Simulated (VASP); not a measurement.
Method: PBEsol GGA, VASP's PBE PAW potentials (set 64) (plane waves; VASP).

VASP ran on this input.

KPOINTS:
```
kpoints
0
gamma
4 4 3
```

### POSCAR
```
TiHg
1.0
  3.0090000000   0.0000000000   0.0000000000
  0.0000000000   3.0090000000   0.0000000000
  0.0000000000   0.0000000000   4.0410000000
Hg Ti
1 1
Cart
  0.0225223650  -0.0053740740   0.0146243790
  1.4819776350   1.5098740740   2.0058756210
```

**INCAR**
```
SYSTEM = TiHg
PREC = Accurate
ENCUT = 300
EDIFF = 1E-6
NELM = 100
ALGO = Normal
LREAL = .FALSE.
LASPH = .TRUE.
ISMEAR = 0
SIGMA = 0.05
GGA = PS
LMAXMIX = 6
LWAVE = .FALSE.
LCHARG = .FALSE.
ISIF = 2
```

POTCAR, in this order: Hg Ti_sv (PBE.64 set). Program: vasp_std.

Output

### OSZICAR
```
       N       E                     dE             d eps       ncg     rms          rms(c)
DAV:   1     0.167125934087E+03    0.16713E+03   -0.10052E+04   880   0.118E+03
DAV:   2     0.114800814937E+01   -0.16598E+03   -0.16430E+03   968   0.366E+02
DAV:   3    -0.102706036979E+02   -0.11419E+02   -0.11373E+02  1440   0.841E+01
DAV:   4    -0.104924830961E+02   -0.22188E+00   -0.22186E+00   912   0.102E+01
DAV:   5    -0.104961138131E+02   -0.36307E-02   -0.36307E-02  1128   0.114E+00    0.102E+01
DAV:   6    -0.927219477125E+01    0.12239E+01   -0.56278E+00  1040   0.233E+01    0.405E+00
DAV:   7    -0.919387367848E+01    0.78321E-01   -0.50180E-01   944   0.643E+00    0.330E+00
DAV:   8    -0.917324610652E+01    0.20628E-01   -0.12360E-01   992   0.298E+00    0.151E+00
DAV:   9    -0.917044558211E+01    0.28005E-02   -0.59970E-02   984   0.238E+00    0.405E-01
DAV:  10    -0.916726496496E+01    0.31806E-02   -0.10521E-02   952   0.879E-01    0.799E-02
DAV:  11    -0.916722795553E+01    0.37009E-04   -0.58232E-04  1280   0.177E-01    0.276E-02
DAV:  12    -0.916722873154E+01   -0.77601E-06   -0.19779E-05   920   0.474E-02    0.101E-02
DAV:  13    -0.916722876868E+01   -0.37138E-07   -0.90404E-07   512   0.997E-03
   1 F= -.91672288E+01 E0= -.91636629E+01  d E =-.713183E-02
```

### OUTCAR
```
------------------------ aborting loop because EDIFF is reached ----------------------------------------
  FORCE on cell =-STRESS in cart. coord.  units (eV):
  Direction    XX          YY          ZZ          XY          YZ          ZX
  --------------------------------------------------------------------------------------
  Total       -1.3677067     -1.3758891      0.5904895     -0.0176579     -0.0055229      0.0231083
  in kB      -59.8922104    -60.2505192     25.8576796     -0.7732443     -0.2418490      1.0119165
  external PRESSURE =     -31.4283500 kB  Pullay stress =       0.0000000 kB
  volume of cell :       36.59
      direct lattice vectors                 reciprocal lattice vectors
     3.009000000  0.000000000  0.000000000     0.332336324  0.000000000  0.000000000
     0.000000000  3.009000000  0.000000000     0.000000000  0.332336324  0.000000000
     0.000000000  0.000000000  4.041000000     0.000000000  0.000000000  0.247463499
 POSITION                                       TOTAL-FORCE (eV/Angst)
 -----------------------------------------------------------------------------------
      0.02252      3.00363      0.01462        -0.130866      0.031190     -0.166295
      1.48198      1.50987      2.00588         0.130866     -0.031190      0.166295
 -----------------------------------------------------------------------------------
    total drift:                                0.000627     -0.000253      0.000370
  FREE ENERGIE OF THE ION-ELECTRON SYSTEM (eV)
  ---------------------------------------------------
  free  energy   TOTEN  =        -9.1672287687 eV

  energy  without entropy=       -9.1600969357  energy(sigma->0) =       -9.16366285
```
(Selected blocks of OUTCAR.)

OUTCAR:
```
 val. band max:        6.4328142349   @ k =   0.5000   0.2500   0.0000

 cond. band min:       6.5200320969   @ k =   0.5000   0.5000   0.0000


 Fermi energy:         6.5161372391

 k-point     1 :       0.0000    0.0000    0.0000
  band No.  band energies     occupation
      1     -50.4286      2.00000
      2     -26.9114      2.00000
      3     -26.6225      2.00000
      4     -26.6220      2.00000
      5      -3.1414      2.00000
      6      -2.3142      2.00000
      7      -1.7774      2.00000
      8      -0.7201      2.00000
      9      -0.7185      2.00000
     10      -0.2699      2.00000
     11       5.8857      2.00000
     12       6.0566      2.00000
     13       7.5239      0.00000
     14       8.3407      0.00000
     15       8.3435      0.00000
     16       8.8471      0.00000

 k-point     2 :       0.2500    0.0000    0.0000
  band No.  band energies     occupation
      1     -50.4143      2.00000
      2     -26.8985      2.00000
      3     -26.7570      2.00000
      4     -26.6110      2.00000
      5      -2.3617      2.00000
      6      -1.4536      2.00000
      7      -1.3208      2.00000
      8      -1.1762      2.00000
      9      -0.6306      2.00000
     10      -0.6159      2.00000
     11       5.8969      2.00000
     12       5.9858      2.00000
     13       6.3437      2.00000
     14       8.1007      0.00000
     15       8.2469      0.00000
     16      10.4969      0.00000

 k-point     3 :       0.0000    0.2500    0.0000
  band No.  band energies     occupation
      1     -50.4143      2.00000
      2     -26.8985      2.00000
      3     -26.7576      2.00000
      4     -26.6105      2.00000
      5      -2.3620      2.00000
      6      -1.4534      2.00000
      7      -1.3206      2.00000
      8      -1.1770      2.00000
      9      -0.6298      2.00000
     10      -0.6163      2.00000
     11       5.8957      2.00000
     12       5.9849      2.00000
     13       6.3475      2.00000
...
```

At this cut-off the stress carries a Pulay error, which pulls relaxed volumes low.  Unless said otherwise, spin-orbit coupling is left out, though it shifts the bands of the heavy elements here.

The structure comes from a measured TiHg entry of the Crystallography Open Database, whose conditions weren't checked. The cell was not relaxed at this level, atoms are displaced from their ideal sites. The k-mesh is coarse (spacing up to 0.52 per Å, 2π included), so the numbers may not be converged in it. TiHg is a metal here: levels near the Fermi energy are partly filled, so the printed valence and conduction band edges don't enclose a real gap. The run is one of a series of settings (KPOINTS 4×4×3 Γ-centred mesh against the base run), some of them coarse on purpose.
